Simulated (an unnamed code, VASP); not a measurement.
# Cross-check of TiSn between VASP and the unnamed code, part 2 of 2

Wanted: the spread between two codes on one cell, functional and k mesh. The cell is generated by rule, not measured, and may not be a known phase. The cell is taken from a series of runs on this material, whose earlier steps may have relaxed, scaled, displaced or heated it; both programs get it as it stands.

VASP 6.6.1 and the unnamed code.

So far. Step 5 (VASP: single point, PBE, pair 2): The run ends at a pressure of -1.39 GPa, with forces up to 0.32 eV/Å. Step 6 (unnamed code: single point, PBE, pair 2): The run ends at a pressure of -1.39 GPa, with forces up to 0.32 eV/Å.

The structure was built from a prototype and need not be the compound's stable phase.

### Step 7. Side by side

Both answers:

```csv
quantity,unnamed code,VASP,difference
pressure (GPa),-1.39,-1.39,0.00
```

Forces (eV/Å; atoms numbered as in POSCAR):

```csv
atom,"unnamed code x, y, z","VASP x, y, z"
Ti1,"-0.318, 0.000, 0.000","-0.316, 0.000, 0.000"
Ti2,"0.318, 0.000, 0.000","0.316, 0.000, 0.000"
Sn3,"0.086, 0.000, 0.000","0.086, 0.000, 0.000"
Sn4,"-0.086, 0.000, 0.000","-0.086, 0.000, 0.000"
```

The forces differ by 0.9 meV/Å r.m.s., which is 0.6 % of the r.m.s. force of 0.134 eV/Å (both taken over all components).

### Step 8. VASP: single point, PBE, pair 3

A single point takes one fixed geometry, so differences don't come from the geometry; what else differs is listed under the comparison.

The input, INCAR:

```
SYSTEM = TiSn
PREC = Accurate
ENCUT = 500
EDIFF = 1E-06
NELM = 120
ISMEAR = 1
SIGMA = 0.15
LREAL = .FALSE.
ALGO = Normal
GGA = PE
NBANDS = 32
LASPH = .TRUE.
LORBIT = 11
LWAVE = .FALSE.
LCHARG = .FALSE.
ISIF = 2
GGA_COMPAT = .FALSE.
KPAR = 2
```

The input, POSCAR:

```
TiSn
1.0
    0.0000000000     -2.8005900653     -2.8005900653
    0.0000000000      2.8005900653     -2.8005900653
    5.6011801306      0.0000000000      0.0000000000
Ti Sn
2 2
Direct
    0.5000000000      0.5000000000      0.4196597878
    0.0000000000      0.0000000000      0.0803402122
    0.5000000000      0.5000000000      0.9258832197
    0.0000000000      0.0000000000      0.5741167803
```

The input, KPOINTS:

```
Automatic mesh
0
Gamma
10 10 8
0 0 0
```

The projector-augmented-wave data sets are Ti_sv and Sn_d (PBE family, release 64).

Run with:

```sh
$ mpirun -np 2 vasp_std
```

Numbers of over 12 decimals in the logs are rounded to 6 here.

What it wrote:

```text
[... set-up lines as in an earlier step ...]
 entering main loop
       N       E                     dE             d eps       ncg     rms          rms(c)
DAV:   1     0.566087398316E+03    0.56609E+03   -0.25452E+04  6720   0.232E+03
DAV:   2     0.504468252933E+02   -0.51564E+03   -0.50858E+03  6736   0.604E+02
DAV:   3    -0.209395456790E+02   -0.71386E+02   -0.70406E+02  9664   0.201E+02
DAV:   4    -0.273797431939E+02   -0.64402E+01   -0.63955E+01 10000   0.526E+01
[...]
DAV:  12    -0.237575922826E+02    0.17124E-04   -0.23599E-04  9816   0.106E-01    0.167E-02
DAV:  13    -0.237575871653E+02    0.51173E-05   -0.43113E-05  8336   0.349E-02    0.457E-03
DAV:  14    -0.237575869052E+02    0.26005E-06   -0.24626E-06  5888   0.132E-02
   1 F= -.23757587E+02 E0= -.23757481E+02  d E =-.317270E-03
```

From OUTCAR (step 8):

```text
  Total       -0.3418986     -2.0776324     -2.0776324      0.0000000      0.0000000      0.0000000
  in kB       -6.2344670    -37.8852950    -37.8852950      0.0000000      0.0000000      0.0000000
  external PRESSURE =     -27.3350190 kB  Pullay stress =       0.0000000 kB

 POSITION                                       TOTAL-FORCE (eV/Angst)
 -----------------------------------------------------------------------------------
      2.35059      0.00000     -2.80059        -0.654610     -0.000000      0.000000
      0.45000      0.00000      0.00000         0.654610      0.000000     -0.000000
      5.18604      0.00000     -2.80059         0.058806     -0.000000     -0.000000
      3.21573      0.00000      0.00000        -0.058806      0.000000      0.000000
 -----------------------------------------------------------------------------------
    total drift:                                0.000000      0.000000     -0.000000

  FREE ENERGIE OF THE ION-ELECTRON SYSTEM (eV)
  ---------------------------------------------------
  free  energy   TOTEN  =       -23.7575869052 eV

  energy  without entropy=      -23.7572696351  energy(sigma->0) =      -23.75748115

[... 2 parts as in an earlier step ...]

[... 1 further part left out ...]
[key lines of the parts left out:]
E-fermi :   8.1033
```

The run ends at a pressure of -2.73 GPa, with forces up to 0.65 eV/Å.

### Step 9. The unnamed code: single point, PBE, pair 3

The same cell, functional, mesh and smearing now go to the unnamed code, which takes its cutoff from its data sets.

The cell is taken from a series of runs on this material, whose earlier steps may have relaxed, scaled, displaced or heated it; both programs get it as it stands.

The input, input.yaml:

```yaml
crystal:
  lattice:
    - [0.0, -2.8005900653, -2.8005900653]
    - [0.0, 2.8005900653, -2.8005900653]
    - [5.6011801306, 0.0, 0.0]
  atoms:
    - { symbol: Ti, position: [0.5, 0.5, 0.4196597878] }
    - { symbol: Ti, position: [0.0, 0.0, 0.0803402122] }
    - { symbol: Sn, position: [0.5, 0.5, -0.0741167803] }
    - { symbol: Sn, position: [0.0, 0.0, 0.5741167803] }
kpoints:
  mp_grid: { grid: [10, 10, 8] }
hamiltonian:
  xc: pbe
scf:
  occupations: { method: methfessel_paxton, width: 0.15 }
output:
  forces: true
  stress: true
  eigenvalues: true
```

Run with:

```sh
$ dft run input.yaml --threads 4 --pin off --max-ram 7168MiB --backend cpu --events-out ev --progress --plain --runs-dir out
```

What it wrote:

```text
[...]
Crystal: 4 atoms, lattice volume = 87.864 Å³
Basis set: ecut = 420 eV, 1715 PW (Γ), exchange–correlation on 54×54×80 points (8 copies of the dense FFT grid, shifted against one another)
Bands: 32, of which v1, the nominal top of the filled ones, is band 26 counted from 1 (25 counted from 0)
Symmetry: 16 space group operations
[...]
k-points: 105 of 800
[...]
k-point 0: bands = [... 22 lower, 11.3397, 11.3397, 12.2383, 12.4101, 12.5555, 12.5555, 12.5852, 12.5852, ... 2 higher]
  k-point 1: bands = [... 22 lower, 11.2452, 11.2452, 12.2420, 12.3620, 12.3620, 12.3704, 12.5016, 12.9509, ... 2 higher]
  k-point 2: bands = [... 22 lower, 11.0631, 11.0631, 11.9965, 12.2512, 12.2512, 12.2512, 12.2704, 13.1009, ... 2 higher]
  k-point 104: bands = [... 22 lower, 9.5611, 9.5611, 10.3641, 10.3641, 11.9502, 11.9502, 13.1219, 13.1219, ... 2 higher]
[key lines of the parts left out:]
SCF converged after 7 iterations
Free energy (F): -17048.155869 eV
Fermi energy:    11.773682 eV
P = ⅓ Tr σ = -2.7233 GPa (-27.233 kbar)
```

Run time: 4.2 s. Hardware: 4 threads of Arm Neoverse V2, shared host.

The run ends at a pressure of -2.72 GPa, with forces up to 0.66 eV/Å.

### Step 10. Side by side

The two programs side by side:

```csv
quantity,unnamed code,VASP,difference
pressure (GPa),-2.72,-2.73,+0.01
```

Forces (eV/Å; atoms numbered as in POSCAR):

```csv
atom,"unnamed code x, y, z","VASP x, y, z"
Ti1,"-0.657, 0.000, 0.000","-0.655, 0.000, 0.000"
Ti2,"0.657, 0.000, 0.000","0.655, 0.000, 0.000"
Sn3,"0.059, 0.000, 0.000","0.059, 0.000, 0.000"
Sn4,"-0.059, 0.000, 0.000","-0.059, 0.000, 0.000"
```

The forces differ by 1.0 meV/Å r.m.s., which is 0.4 % of the r.m.s. force of 0.268 eV/Å (both taken over all components).

### Step 11. Results

```
r.m.s. force difference (single point, PBE, pair 1) : 0.69 meV/Å
r.m.s. force difference (single point, PBE, pair 2) : 0.86 meV/Å
r.m.s. force difference (single point, PBE, pair 3) : 0.36 % of the r.m.s. force
```

In words: The r.m.s. force difference is 0.36 % of the r.m.s. force (single point, PBE, pair 3), within the 3 % picked in this series as the mark of a large difference. 5 further pairs of this series are not shown here. Such differences can come from data sets, numerical settings and the points named under the comparisons, not from the functional's error against experiment.

[Lines on the potential files, build, host, timing and source positions are cut from VASP's logs without a mark.]

[Logs are printed without paths, hosts, clocks, repeated set-up lines and the standing remarks that a program may print on its own settings, such as how far it seeks lower states.]

[Hosts, paths, dates, database ids (printed as entryN), source tags and the programs' standing remarks are cut or masked in the printed files.]

[VASP runs that did not converge can be left out without a line of their own.]
